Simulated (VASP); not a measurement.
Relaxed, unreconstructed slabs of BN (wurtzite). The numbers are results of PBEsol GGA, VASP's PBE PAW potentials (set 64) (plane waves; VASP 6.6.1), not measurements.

At this cut-off the stress carries a Pulay error, which pulls relaxed volumes low. Slab and bulk use different k-meshes, so the surface energy is good to a few per cent at best.

Q: Order the faces (100) [20 atoms], (110) [32 atoms] by surface energy, lowest first.

A: (100) [20 atoms] (2.29 J/m²), (110) [32 atoms] (2.56 J/m²)

Runs of the series that failed, ran out of time, didn't relax or are held back are left out, and each face is given by its thickest slab.

The cell is a thin slab with vacuum, built from BN (wurtzite, a metastable high-pressure form).
